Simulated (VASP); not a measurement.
# SnAs (GaSe sheet) in VASP: further runs, part 2 of 2

VASP 6.6.1.

### Step 3. Electric field gradients, LDA

INCAR

```
SYSTEM = SnAs
  PREC = Accurate
  ENCUT = 520
  EDIFF = 1E-8
  ISMEAR = -1
  SIGMA = 0.02
  LREAL = .False.
  LASPH = .True.
  NELM = 100
  ALGO = Fast
  ISIF = 2
  LWAVE = .False.
  LCHARG = .False.
  LDIPOL = .True.
  IDIPOL = 3
  DIPOL = 0.5 0.5 0.500
  LEFG = .True.
  NBANDS = 27
```

KPOINTS

```
regular mesh
0
Gamma
  12 12 1
  0 0 0
```

POSCAR

```
SnAs
1.0
    3.9858449601      0.0000000000      0.0000000000
   -1.9929224800      3.4518429910      0.0000000000
    0.0000000000      0.0000000000     21.2609000000
Sn As
2 2
Direct
    0.3333333333      0.6666666667      0.5659224626
    0.3333333333      0.6666666667      0.4340775374
    0.6666666667      0.3333333333      0.6237233328
    0.6666666667      0.3333333333      0.3762766672
```

Potentials or basis: VASP PAW LDA potentials, release 64 (Sn_d, As).

Started as:

```bash
cat potpaw_LDA.64/Sn_d/POTCAR potpaw_LDA.64/As/POTCAR > POTCAR
mpirun -np 1 vasp_std > vasp.out
```

OUTCAR:

```text
SYSTEM = SnAs
   PREC = Accurate
   ENCUT = 520
   EDIFF = 1E-8
   ISMEAR = -1
   LREAL = .False.
   LASPH = .True.
   NELM = 100
   ISIF = 2

 ion  position               nearest neighbor table
   1  0.333  0.667  0.566-   3 2.61   3 2.61   3 2.61   2 2.80
   2  0.333  0.667  0.434-   4 2.61   4 2.61   4 2.61   1 2.80
   3  0.667  0.333  0.624-   1 2.61   1 2.61   1 2.61
   4  0.667  0.333  0.376-   2 2.61   2 2.61   2 2.61

  LATTYP: Found a hexagonal cell.
 ALAT       =     3.9858449601
 C/A-ratio  =     5.3341011035

  Lattice vectors:

 A1 = (   3.9858449601,   0.0000000000,   0.0000000000)
 A2 = (  -1.9929224800,   3.4518429910,   0.0000000000)
 A3 = (   0.0000000000,   0.0000000000,  21.2609000000)

Analysis of symmetry for initial positions (statically):
=====================================================================
 Subroutine PRICEL returns:
 Original cell was already a primitive cell.

 Routine SETGRP: Setting up the symmetry group for a
 hexagonal supercell.

 Subroutine GETGRP returns: Found 12 space group operations
 (whereof 12 operations were pure point group operations)
 out of a pool of 24 trial point group operations.

The static configuration has the point symmetry D_3h.

Analysis of symmetry for dynamics (positions and initial velocities):
=====================================================================
 Subroutine PRICEL returns:
 Original cell was already a primitive cell.

 Routine SETGRP: Setting up the symmetry group for a
 hexagonal supercell.

 Subroutine GETGRP returns: Found 12 space group operations
 (whereof 12 operations were pure point group operations)
 out of a pool of 24 trial point group operations.

The dynamic configuration has the point symmetry D_3h.

 Subroutine INISYM returns: Found 12 space group operations
 (whereof 12 operations are pure point group operations),
 and found     1 'primitive' translations

----------------------------------------------------------------------------------------

                                     Primitive cell

  volume of cell :     292.5183

  direct lattice vectors                    reciprocal lattice vectors
     3.985844960  0.000000000  0.000000000     0.250887832  0.144850157  0.000000000
    -1.992922480  3.451842991  0.000000000     0.000000000  0.289700314  0.000000000
     0.000000000  0.000000000 21.260900000     0.000000000  0.000000000  0.047034697

  length of vectors
     3.985844960  3.985844960 21.260900000     0.289700314  0.289700314  0.047034697

  position of ions in fractional coordinates (direct lattice)
     0.333333333  0.666666667  0.565922463
     0.333333333  0.666666667  0.434077537
     0.666666667  0.333333333  0.623723333
     0.666666667  0.333333333  0.376276667

  ion indices of the primitive-cell ions
   primitive index   ion index
                 1           1
                 2           2
[... 87 lines left out ...]
     AMIX     =   0.40;   BMIX     =  1.00
     AMIX_MAG =   1.60;   BMIX_MAG =  1.00
  volume/ion in A,a.u.               =      73.13       493.50
  Fermi-wavevector in a.u.,A,eV,Ry     =   0.829122  1.566813  9.353229  0.687443
  Thomas-Fermi vector in A             =   1.941615
   LORBIT       =      0    0 simple, 1 ext, 2 COOP (PROOUT), +10 PAW based schemes
   GGA     = CA    functional components
   LHFCALC =     F    Hartree Fock is set to
   AEXX    =    0.0000 exact exchange contribution
   IVDW    =     0    specifies the selected vdW correction
   LEPSILON=     F    determine dielectric tensor
   LRPA    =     F    only Hartree local field effects (RPA)
 non-spin polarized calculation
 RMM-DIIS sequential band-by-band and
  energy-cutoff  :      520.00
  volume of cell :      292.52
 maximum number of plane-waves:      7957
 NGX is ok and might be reduce to    30
   NGX = 15   NGY = 15   NGZ = 79

 dipolmoment           0.000000      0.000000      0.000000 electrons x Angstroem

 number of electron      38.0000000 magnetization

 dipolmoment           0.000000      0.000000     -0.000000 electrons x Angstroem

 Free energy of the ion-electron system (eV)
  ---------------------------------------------------
  ext. energy  EPLUGINS =         0.00000000
  ---------------------------------------------------
  free energy    TOTEN  =       -19.47686755 eV

  energy without entropy =      -19.47686755  energy(sigma->0) =      -19.47686755

 E-fermi :  -1.3219     XC(G=0):  -4.1886

 val. band max:       -1.7321301934   @ k =   0.0000   0.0000   0.0000
 cond. band min:      -0.4589886391   @ k =   0.5000   0.0000   0.0000
 fundamental gap:      1.2731415543
 Fermi energy:        -1.3219447909

 k-point     1 :       0.0000    0.0000    0.0000
  band No.  band energies     occupation
      1     -22.8571      2.00000
      2     -22.7358      2.00000
      3     -22.7358      2.00000
      4     -22.6751      2.00000
      5     -22.6751      2.00000
      6     -22.6712      2.00000
[... 559 lines left out ...]
     26       5.3275      0.00000
     27       5.5991      0.00000

------------------------ aborting loop because EDIFF is reached ----------------------------------------

 vacuum level on the upper side and lower side of the slab       (xc-potential included)        -0.060        -0.060

  FORCE on cell =-STRESS in cart. coord.  units (eV):
  Direction    XX          YY          ZZ          XY          YZ          ZX
  --------------------------------------------------------------------------------------
  -------------------------------------------------------------------------------------
  Total        0.0972977      0.0972977      0.1065168      0.0000000      0.0000000      0.0000000
  in kB        0.5329175      0.5329175      0.5834122      0.0000000      0.0000000      0.0000000
  external PRESSURE =       0.5497491 kB  Pullay stress =       0.0000000 kB

 VOLUME and BASIS-vectors are now :
 -----------------------------------------------------------------------------
  energy-cutoff  :      520.00
  volume of cell :      292.52
      direct lattice vectors                 reciprocal lattice vectors
     3.985844960  0.000000000  0.000000000     0.250887832  0.144850157  0.000000000
    -1.992922480  3.451842991  0.000000000     0.000000000  0.289700314  0.000000000
     0.000000000  0.000000000 21.260900000     0.000000000  0.000000000  0.047034697

 POSITION                                       TOTAL-FORCE (eV/Angst)
 -----------------------------------------------------------------------------------
     -0.00000      2.30123     12.03202        -0.000000      0.000000     -0.023311
     -0.00000      2.30123      9.22888        -0.000000     -0.000000      0.023311
      1.99292      1.15061     13.26092         0.000000      0.000000      0.037049
      1.99292      1.15061      7.99998         0.000000     -0.000000     -0.037049
 -----------------------------------------------------------------------------------
    total drift:                                0.000000     -0.000000     -0.000000

  FREE ENERGIE OF THE ION-ELECTRON SYSTEM (eV)
  ---------------------------------------------------
  free  energy   TOTEN  =       -19.4768675451 eV

  energy  without entropy=      -19.4768675451  energy(sigma->0) =      -19.47686755

 Electric field gradients (V/A^2)
---------------------------------------------------------------------
 ion       V_xx      V_yy      V_zz      V_xy      V_xz      V_yz
---------------------------------------------------------------------
   1      10.554    10.551   -21.105    -0.003     0.000    -0.000
   2      10.554    10.551   -21.105    -0.003    -0.000     0.000
   3      21.723    21.723   -43.446    -0.000     0.000    -0.000
   4      21.723    21.723   -43.446    -0.000    -0.000     0.000
---------------------------------------------------------------------

 Electric field gradients after diagonalization (V/A^2)
 (convention: |V_zz| > |V_xx| > |V_yy|)
----------------------------------------------------------------------
 ion       V_xx      V_yy      V_zz     asymmetry (V_yy - V_xx)/ V_zz
----------------------------------------------------------------------
   1      10.555    10.549   -21.105       0.000
   2      10.555    10.549   -21.105       0.000
   3      21.723    21.723   -43.446       0.000
   4      21.723    21.723   -43.446       0.000
----------------------------------------------------------------------

           NMR quadrupolar parameters

 Cq : quadrupolar parameter    Cq=e*Q*V_zz/h
 eta: asymmetry parameters     (V_yy - V_xx)/ V_zz
 Q  : nuclear electric quadrupole moment in mb (millibarn)
----------------------------------------------------------------------
 ion       Cq(MHz)       eta       Q (mb)
----------------------------------------------------------------------
   1      -0.051       0.000       1.000
   2      -0.051       0.000       1.000
   3      -0.105       0.000       1.000
   4      -0.105       0.000       1.000
----------------------------------------------------------------------

 vacuum level on the upper side and lower side of the slab         3.813         3.813
```

OSZICAR:

```text
N       E                     dE             d eps       ncg     rms          rms(c)
DAV:   1     0.289707751483E+03    0.28971E+03   -0.17262E+04  1146   0.126E+03
DAV:   2     0.115968489142E+02   -0.27811E+03   -0.27153E+03  1192   0.299E+02
DAV:   3    -0.186321918972E+02   -0.30229E+02   -0.29933E+02  1320   0.121E+02
DAV:   4    -0.198470151399E+02   -0.12148E+01   -0.12133E+01  1214   0.273E+01
[... 15 lines left out ...]
RMM:  20    -0.194768655890E+02   -0.95970E-06   -0.47361E-08  1056   0.107E-03    0.220E-04
RMM:  21    -0.194768673489E+02   -0.17599E-05   -0.10935E-07  1065   0.799E-04    0.138E-04
RMM:  22    -0.194768674677E+02   -0.11886E-06   -0.89832E-09   933   0.606E-04    0.553E-05
RMM:  23    -0.194768675368E+02   -0.69012E-07   -0.42338E-09   883   0.400E-04    0.515E-05
RMM:  24    -0.194768675451E+02   -0.83683E-08   -0.17037E-09   802   0.318E-04
   1 F= -.19476868E+02 E0= -.19476868E+02  d E =-.242891E-10
```

stdout:

```text
POSCAR found type information on POSCAR SnAs
 POSCAR found :  2 types and       4 ions
 scaLAPACK will be used
 LDA part: xc-table for (Slater(with rela. corr.)+CA(PZ))
 , standard interpolation
 POSCAR, INCAR and KPOINTS ok, starting setup
 FFT: planning ... GRIDC
 FFT: planning ... GRID_SOFT
 FFT: planning ... GRID
 WAVECAR not read
 entering main loop
 num prob  num prob WARNING in EDDRMM: call to ZHEGV failed, returncode =   6  3     26
 num prob  num prob  num prob RMM:  24    -0.194768675451E+02   -0.83683E-08   -0.17037E-09   802   0.318E-04
ion   1

ion   2

ion   3

ion   4
```

Wall time 2.1 min (1 thread of Intel Xeon 6975P-C (Granite Rapids), shared host); peak memory 0.36 GiB.

What came out:

```yaml
Free_energy: -19.4769 eV
Largest_force: 0.037 eV/Å
Band_gap_on_the_k_mesh: 1.27 eV, indirect (least direct gap 1.32 eV)
```

Forces on the atoms (eV/Å):
```
Sn   0.000  0.000 -0.023
Sn   0.000  0.000  0.023
As   0.000  0.000  0.037
As   0.000  0.000 -0.037
```

Levels at points of the mesh, in eV from the valence-band top:
| k point | band 16 | band 17 | band 18 | band 19 | band 20 | band 21 | band 22 | band 23 |
| --- | --- | --- | --- | --- | --- | --- | --- | --- |
| (0.00, 0.00, 0.00) | -0.23 | -0.06 | 0.00 | 0.00 | 1.32 | 1.71 | 3.46 | 3.46 |
| (0.50, 0.00, 0.00) | -1.80 | -1.56 | -1.47 | -1.44 | 1.27 | 1.69 | 2.98 | 3.47 |

Electric field gradients, principal values (V/Å²):
```
atom     Vxx     Vyy      Vzz
1 Sn  10.549  10.555  -21.105
2 Sn  10.549  10.555  -21.105
3 As  21.723  21.723  -43.446
4 As  21.723  21.723  -43.446
```

Caveat: spin-orbit coupling is left out, which moves the levels of the heavy elements.
